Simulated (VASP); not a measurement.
VASP runs on Ca$_{2}$As (space group I4/mmm) share one base input (LDA (Ceperley-Alder, Perdew-Zunger), plane waves, VASP's LDA PAW potentials (set 64)) and change the settings named in each case.

File KPOINTS:
```
Automatic mesh
0
Gamma
5 5 5
0 0 0
```

### INCAR
```
SYSTEM = Ca2As
PREC = Accurate; ENCUT = 300; LREAL = .FALSE.
LASPH = .TRUE.
EDIFF = 1E-6; NELM = 100; ALGO = Normal
LMAXMIX = 4
ISMEAR = 0; SIGMA = 0.136
ISIF = 2
LWAVE = .FALSE.; LCHARG = .FALSE.
```

File POSCAR:
```
Ca2As
1
   -2.2811550000     2.2811550000     7.9037650000
    2.2811550000    -2.2811550000     7.9037650000
    2.2811550000     2.2811550000    -7.9037650000
Ca As
4 2
Direct
  0.0000000000   0.5000000000   0.5000000000
  0.5000000000   0.0000000000   0.5000000000
  0.3207900000   0.3207900000   0.0000000000
  0.6792100000   0.6792100000   0.0000000000
  0.1342600000   0.1342600000   0.0000000000
  0.8657400000   0.8657400000   0.0000000000
```

POTCAR, in this order: Ca_sv As (LDA.64 set). Program: vasp_std.

```
change                                                                                                                                                              E(σ→0) (eV/atom)  pressure (GPa)  largest force (eV/Å)  −TS (eV)
------------------------------------------------------------------------------------------------------------------------------------------------------------------  ----------------  --------------  --------------------  --------
base run                                                                                                                                                                     -4.2765           -3.32                 0.073   -0.0211
GGA = PS, POTCAR Ca_sv As (PBE.64 set)                                                                                                                                       -4.0863           -1.44                 0.048   -0.0196
GGA_COMPAT = .FALSE., LNONCOLLINEAR = .TRUE., LSORBIT = .TRUE., MAGMOM = 0.0 0.0 0.0 0.0 0.0 0.0 0.0 0.0 0.0 0.0 0.0 0.0 0.0 0.0 0.0 0.0 0.0 0.0, program vasp_ncl           -4.2827           -3.31                 0.073   -0.0211
KPOINTS 6×6×6 Γ-centred mesh                                                                                                                                                 -4.2775           -3.27                 0.074   -0.0179
```
 Energies of different potentials or functionals have different zeros. At this cut-off the stress carries a Pulay error, which pulls relaxed volumes low.

The structure comes from a computed database's Ca2As entry (I4/mmm); how it stands against other phases isn't given here. The cell was not relaxed at this level, forces remain on its atoms, and it may have been scaled.
